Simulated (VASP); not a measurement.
# Ga2SeS (Pm) in VASP: single point with PBE+D3(BJ)

Aim: the single point of Ga2SeS with PBE+D3(BJ).

Everything below comes from runs of VASP 6.6.1. Logs are shortened: lines on timing, memory, paths and dates and some standing lists are left out, and cuts for length are marked.

**1. The cell of the first run**

It takes space group Pm (No. 6, monoclinic). Conventional cell: a = 6.360 Å, b = 3.672 Å, c = 16.366 Å, α = 90.00°, β = 90.00°, γ = 90.00°. Ga (site symmetry m) has 1 S at 2.38 Å and 2 Se at 2.38 Å and 1 Ga at 2.50 Å within 3.1 Å. Ga (site symmetry m) has 1 Se at 2.38 Å and 2 S at 2.38 Å and 1 Ga at 2.50 Å within 3.1 Å. Ga (site symmetry m) has 3 Se at 2.38 Å and 1 Ga at 2.50 Å within 3.1 Å. Within 3.1 Å of Ga (site symmetry m) lie 3 Se at 2.38 Å and 1 Ga at 2.50 Å. Ga (site symmetry m) has 3 S at 2.38 Å and 1 Ga at 2.50 Å within 3.1 Å. Within 3.1 Å of Ga (site symmetry m) lie 3 S at 2.38 Å and 1 Ga at 2.50 Å. Within 3.1 Å of Ga (site symmetry m) lie 1 S at 2.38 Å and 2 Se at 2.38 Å and 1 Ga at 2.50 Å. Ga (site symmetry m) has 1 Se at 2.38 Å and 2 S at 2.38 Å and 1 Ga at 2.50 Å within 3.1 Å.

**2. Single point, PBE+D3(BJ)**

Input file INCAR:

```
  PREC = Accurate
  ENCUT = 500
  EDIFF = 1E-6
  ISMEAR = 0
  SIGMA = 0.1
  LREAL = False
  LASPH = True
  NELM = 120
  ALGO = Normal
  ISIF = 2
  LWAVE = False
  LCHARG = False
  GGA = PE
  IVDW = 12
  NBANDS = 90
  GGA_COMPAT = False
```

Input file KPOINTS:

```
regular mesh
0
Gamma
  6 4 1
```

Input file POSCAR:

```
Ga2SeS
1.0
    3.6720682500      0.0000000000      0.0000000000
    0.0000000000      6.3602087700      0.0000000000
    0.0000000000      0.0000000000     16.3659509000
Ga Se S
8 4 4
Direct
   -0.0000000100      0.3333333400      0.3264495700
    0.4999999900      0.8333333400      0.3264495700
    0.5000000000      0.1666666600      0.8264495700
    0.0000000100      0.6666666600      0.8264495700
    0.5000000000      0.1666666600      0.6735504300
    0.0000000100      0.6666666600      0.6735504300
   -0.0000000100      0.3333333400      0.1735504300
    0.4999999900      0.8333333400      0.1735504300
   -0.0000000100      0.3333333400      0.8931489000
    0.4999999900      0.8333333400      0.8931489000
    0.5000000000      0.1666666600      0.3931489000
    0.5000000000      0.1666666600      0.1068511000
    0.0000000100      0.6666666600      0.3931489000
    0.0000000100      0.6666666600      0.1068511000
   -0.0000000100      0.3333333400      0.6068511000
    0.4999999900      0.8333333400      0.6068511000
```

Potentials or basis: VASP PAW PBE potentials, release 64 (Ga_d, Se, S).

The run is started by

```
$ cat potpaw_PBE.64/Ga_d/POTCAR potpaw_PBE.64/Se/POTCAR potpaw_PBE.64/S/POTCAR > POTCAR
$ mpirun -np 1 vasp_std > vasp.out
```

OUTCAR:

```text
PREC = Accurate
   ENCUT = 500
   EDIFF = 1E-6
   ISMEAR = 0
   LREAL = False
   LASPH = True
   NELM = 120
   ISIF = 2
   GGA = PE
   IVDW = 12
 IVDW          = 12

 ion  position               nearest neighbor table
   1  1.000  0.333  0.326-  13 2.38  11 2.38  11 2.38   7 2.50
   2  0.500  0.833  0.326-  11 2.38  13 2.38  13 2.38   8 2.50
   3  0.500  0.167  0.826-  10 2.38   9 2.38   9 2.38   5 2.50
   4  0.000  0.667  0.826-   9 2.38  10 2.38  10 2.38   6 2.50
   5  0.500  0.167  0.674-  16 2.38  15 2.38  15 2.38   3 2.50
   6  0.000  0.667  0.674-  15 2.38  16 2.38  16 2.38   4 2.50
   7  1.000  0.333  0.174-  14 2.38  12 2.38  12 2.38   1 2.50
   8  0.500  0.833  0.174-  12 2.38  14 2.38  14 2.38   2 2.50
   9  1.000  0.333  0.893-   4 2.38   3 2.38   3 2.38
  10  0.500  0.833  0.893-   3 2.38   4 2.38   4 2.38
  11  0.500  0.167  0.393-   2 2.38   1 2.38   1 2.38
  12  0.500  0.167  0.107-   8 2.38   7 2.38   7 2.38
  13  0.000  0.667  0.393-   1 2.38   2 2.38   2 2.38
  14  0.000  0.667  0.107-   7 2.38   8 2.38   8 2.38
  15  1.000  0.333  0.607-   6 2.38   5 2.38   5 2.38
  16  0.500  0.833  0.607-   5 2.38   6 2.38   6 2.38

  LATTYP: Found a simple orthorhombic cell.
 ALAT       =     3.6720682500
 B/A-ratio  =     1.7320508054
 C/A-ratio  =     4.4568754679

  Lattice vectors:

 A1 = (   3.6720682500,   0.0000000000,   0.0000000000)
 A2 = (   0.0000000000,   6.3602087700,   0.0000000000)
 A3 = (   0.0000000000,   0.0000000000,  16.3659509000)

Analysis of symmetry for initial positions (statically):
=====================================================================
 Subroutine PRICEL returns:
 Original cell was already a primitive cell.

 Routine SETGRP: Setting up the symmetry group for a
 simple orthorhombic supercell.

 Subroutine GETGRP returns: Found  2 space group operations
 (whereof  2 operations were pure point group operations)
 out of a pool of  8 trial point group operations.

The static configuration has the point symmetry C_1h.

Analysis of symmetry for dynamics (positions and initial velocities):
=====================================================================
 Subroutine PRICEL returns:
 Original cell was already a primitive cell.

 Routine SETGRP: Setting up the symmetry group for a
 simple orthorhombic supercell.

 Subroutine GETGRP returns: Found  2 space group operations
 (whereof  2 operations were pure point group operations)
 out of a pool of  8 trial point group operations.

The dynamic configuration has the point symmetry C_1h.

 Subroutine INISYM returns: Found  2 space group operations
 (whereof  2 operations are pure point group operations),
 and found     1 'primitive' translations

----------------------------------------------------------------------------------------

                                     Primitive cell

  volume of cell :     382.2288

  direct lattice vectors                    reciprocal lattice vectors
     3.672068250  0.000000000  0.000000000     0.272326093  0.000000000  0.000000000
     0.000000000  6.360208770  0.000000000     0.000000000  0.157227543  0.000000000
     0.000000000  0.000000000 16.365950900     0.000000000  0.000000000  0.061102469

  length of vectors
     3.672068250  6.360208770 16.365950900     0.272326093  0.157227543  0.061102469

  position of ions in fractional coordinates (direct lattice)
     0.999999990  0.333333340  0.326449570
     0.499999990  0.833333340  0.326449570
     0.500000000  0.166666660  0.826449570
     0.000000010  0.666666660  0.826449570
     0.500000000  0.166666660  0.673550430
     0.000000010  0.666666660  0.673550430
[... 8 lines left out ...]
     0.999999990  0.333333340  0.606851100
     0.499999990  0.833333340  0.606851100

  ion indices of the primitive-cell ions
   primitive index   ion index
                 1           1
                 2           2
                 3           3
                 4           4
                 5           5
                 6           6
[... 8 lines left out ...]
                15          15
                16          16

----------------------------------------------------------------------------------------

 KPOINTS: regular mesh

Automatic generation of k-mesh.
 Grid dimensions read from file:
 generate k-points for:    6    4    1

 Generating k-lattice:

  Cartesian coordinates                     Fractional coordinates (reciprocal lattice)
     0.045387682  0.000000000  0.000000000     0.166666667  0.000000000  0.000000000
     0.000000000  0.039306886  0.000000000     0.000000000  0.250000000  0.000000000
     0.000000000  0.000000000  0.061102469     0.000000000  0.000000000  1.000000000

  Length of vectors
     0.045387682  0.039306886  0.061102469

  Shift w.r.t. Gamma in fractional coordinates (k-lattice)
     0.000000000  0.000000000  0.000000000

 Subroutine IBZKPT returns following result:
 ===========================================

 Found     12 irreducible k-points:

 Following reciprocal coordinates:
            Coordinates               Weight
  0.000000  0.000000  0.000000      1.000000
  0.166667  0.000000  0.000000      2.000000
  0.333333  0.000000  0.000000      2.000000
  0.500000  0.000000  0.000000      1.000000
  0.000000  0.250000  0.000000      2.000000
  0.166667  0.250000  0.000000      4.000000
  0.333333  0.250000  0.000000      4.000000
  0.500000  0.250000  0.000000      2.000000
  0.000000  0.500000  0.000000      1.000000
  0.166667  0.500000  0.000000      2.000000
  0.333333  0.500000  0.000000      2.000000
  0.500000  0.500000  0.000000      1.000000
   k-points           NKPTS =     12   k-points in BZ     NKDIM =     12   number of bands    NBANDS=     90
   number of dos      NEDOS =    301   number of ions     NIONS =     16
   total plane-waves  NPLWV = 161280
   dimension x,y,z NGX =    28 NGY =   48 NGZ =  120
   dimension x,y,z NGXF=    56 NGYF=   96 NGZF=  240
   ions per type =               8   4   4
   NGX,Y,Z   is equivalent  to a cutoff of  12.68, 12.55, 12.19 a.u.
   NGXF,Y,Z  is equivalent  to a cutoff of  25.35, 25.09, 24.38 a.u.
 SYSTEM =  unknown system
   PREC   = accura    normal or accurate (medium, high low for compatibility)
   ISTART =      0    job   : 0-new  1-cont  2-samecut
   ICHARG =      2    charge: 1-file 2-atom 10-const
   ISPIN  =      1    spin polarized calculation?
   LNONCOLLINEAR =      F non collinear calculations
   LSORBIT =      F    spin-orbit coupling
   LASPH  =      T    aspherical Exc in radial PAW
   ENCUT  =  500.0 eV  36.75 Ry    6.06 a.u.   6.70 11.60 29.84*2*pi/ulx,y,z
   NELM   =    120;   NELMIN=  2; NELMDL= -5     # of ELM steps
   EDIFF  = 0.1E-05   stopping-criterion for ELM
   LREAL  =      F    real-space projection
   EDIFFG = 0.1E-04   stopping-criterion for IOM
   NSW    =      0    number of steps for IOM
   IBRION =     -1    ionic relax: 0-MD 1-quasi-New 2-CG
   NFREE  =      0    steps in history (QN), initial steepest desc. (CG)
   ISIF   =      2    stress and relaxation
   ISYM   =      2    0-nonsym 1-usesym 2-fastsym
   POTIM  = 0.5000    time-step for ionic-motion
   TEBEG  =    0.0;   TEEND  =   0.0 temperature during run
   PSTRESS=    0.0 pullay stress
   NELECT =     152.0000    total number of electrons
   NUPDOWN=      -1.0000    fix difference up-down
   EMIN   =  10.00;   EMAX   =-10.00  energy-range for DOS
   EFERMI =   0.00;   METHOD = LEGACY
   ISMEAR =     0;   SIGMA  =   0.10  broadening in eV -4-tet -1-fermi 0-gaus
   EFERMI_NEDOS =   21; number of points for ismear=-14 and -15
   IALGO  =     38    algorithm
   IMIX   =      4    mixing-type and parameters
     AMIX     =   0.40;   BMIX     =  1.00
     AMIX_MAG =   1.60;   BMIX_MAG =  1.00
  volume/ion in A,a.u.               =      23.89       161.21
  Fermi-wavevector in a.u.,A,eV,Ry     =   1.203875  2.274995 19.719144  1.449316
  Thomas-Fermi vector in A             =   2.339617
   LORBIT       =      0    0 simple, 1 ext, 2 COOP (PROOUT), +10 PAW based schemes
   GGA     = PE    functional components
   LHFCALC =     F    Hartree Fock is set to
   AEXX    =    0.0000 exact exchange contribution
   IVDW    =    12    specifies the selected vdW correction
   LEPSILON=     F    determine dielectric tensor
   LRPA    =     F    only Hartree local field effects (RPA)
 non-spin polarized calculation
 Gauss-broadening in eV      SIGMA  =   0.10
  energy-cutoff  :      500.00
  volume of cell :      382.23
 maximum number of plane-waves:      9773
 NGX is ok and might be reduce to    28
   NGX = 13   NGY = 23   NGZ = 59

 number of electron     151.9999951 magnetization

 Free energy of the ion-electron system (eV)
  ---------------------------------------------------
  ext. energy  EPLUGINS =         0.00000000
  ---------------------------------------------------
  free energy    TOTEN  =       -62.99867002 eV

  energy without entropy =      -62.99867002  energy(sigma->0) =      -62.99867002

 E-fermi :   3.6610     XC(G=0):  -9.1216

 val. band max:        3.2308158470   @ k =   0.0000   0.0000   0.0000
 cond. band min:       4.6191402618   @ k =   0.0000   0.0000   0.0000
 fundamental gap:      1.3883244148
 Fermi energy:         3.6610246658

 k-point     1 :       0.0000    0.0000    0.0000
  band No.  band energies     occupation
      1     -12.0171      2.00000
      2     -11.9028      2.00000
      3     -11.8248      2.00000
      4     -11.7890      2.00000
      5     -11.7022      2.00000
      6     -11.7021      2.00000
[... 80 lines left out ...]
     87       7.3610      0.00000
     88       7.4007      0.00000

 k-point     2 :       0.1667    0.0000    0.0000
  band No.  band energies     occupation
      1     -12.0170      2.00000
      2     -11.9075      2.00000
      3     -11.8676      2.00000
      4     -11.8325      2.00000
      5     -11.7249      2.00000
      6     -11.6943      2.00000
[... 899 lines left out ...]
     87       7.5418      0.00000
     88       7.5642      0.00000

 k-point    12 :       0.5000    0.5000    0.0000
  band No.  band energies     occupation
      1     -12.0182      2.00000
      2     -12.0161      2.00000
      3     -11.9476      2.00000
      4     -11.8728      2.00000
      5     -11.8111      2.00000
      6     -11.7335      2.00000
[... 80 lines left out ...]
     87       7.0873      0.00000
     88       7.1940      0.00000
 [bands above 88 left out]

------------------------ aborting loop because EDIFF is reached ----------------------------------------

 Edisp (eV)   -4.32641

 E8    (eV) :    -1.8513

  FORCE on cell =-STRESS in cart. coord.  units (eV):
  Direction    XX          YY          ZZ          XY          YZ          ZX
  --------------------------------------------------------------------------------------
  -------------------------------------------------------------------------------------
  Total       4.29554     3.96631    -0.81277     0.00000     0.00062     0.00000
  in kB      18.00551    16.62548    -3.40687     0.00000     0.00259     0.00000
  external pressure =       10.41 kB  Pullay stress =        0.00 kB

 VOLUME and BASIS-vectors are now :
 -----------------------------------------------------------------------------
  energy-cutoff  :      500.00
  volume of cell :      382.23
      direct lattice vectors                 reciprocal lattice vectors
     3.672068250  0.000000000  0.000000000     0.272326093  0.000000000  0.000000000
     0.000000000  6.360208770  0.000000000     0.000000000  0.157227543  0.000000000
     0.000000000  0.000000000 16.365950900     0.000000000  0.000000000  0.061102469

 POSITION                                       TOTAL-FORCE (eV/Angst)
 -----------------------------------------------------------------------------------
      3.67207      2.12007      5.34266         0.000000      0.860162     -0.973938
      1.83603      5.30017      5.34266         0.000000     -0.864790     -0.473631
      1.83603      1.06003     13.52563         0.000000     -0.006957     -1.468180
      0.00000      4.24014     13.52563         0.000000      0.004458     -1.457663
      1.83603      1.06003     11.02329         0.000000     -0.006982      0.031527
      0.00000      4.24014     11.02329         0.000000      0.005712      0.018957
[... 8 lines left out ...]
      3.67207      2.12007      9.93170         0.000000     -0.000567      0.228659
      1.83603      5.30017      9.93170         0.000000      0.001914      0.235154
 -----------------------------------------------------------------------------------
    total drift:                                0.000045     -0.000136     -0.000677

  FREE ENERGIE OF THE ION-ELECTRON SYSTEM (eV)
  ---------------------------------------------------
  free  energy   TOTEN  =       -67.3250812169 eV

  energy  without entropy=      -67.3250812169  energy(sigma->0) =      -67.32508122
```

Run time: 12 min. Hardware: 1 thread of Oxide Virtual Turin-like, shared host; peak memory 0.54 GiB.

What came out:

```yaml
Free_energy: -67.3251 eV
Pressure: 1.0 GPa
Largest_force: 1.468 eV/Å
Band_gap_on_the_k_mesh: 1.39 eV
Dispersion_energy_per_atom: -0.270 eV
```

Forces on the atoms (eV/Å):
```
Ga   0.000  0.860 -0.974
Ga   0.000 -0.865 -0.474
Ga   0.000 -0.007 -1.468
Ga   0.000  0.004 -1.458
Ga   0.000 -0.007  0.032
Ga   0.000  0.006  0.019
Ga   0.000  0.862  1.040
Ga   0.000 -0.867  0.543
Se   0.000  0.004  1.202
Se   0.000 -0.002  1.202
Se   0.000  0.000  1.197
Se   0.000  0.000 -1.247
S    0.000  0.004 -0.266
S    0.000  0.005  0.190
S    0.000 -0.001  0.229
S    0.000  0.002  0.235
```

Caveat: forces of over 1 eV/Å act on the atoms, so gaps and moduli don't describe the material at rest.
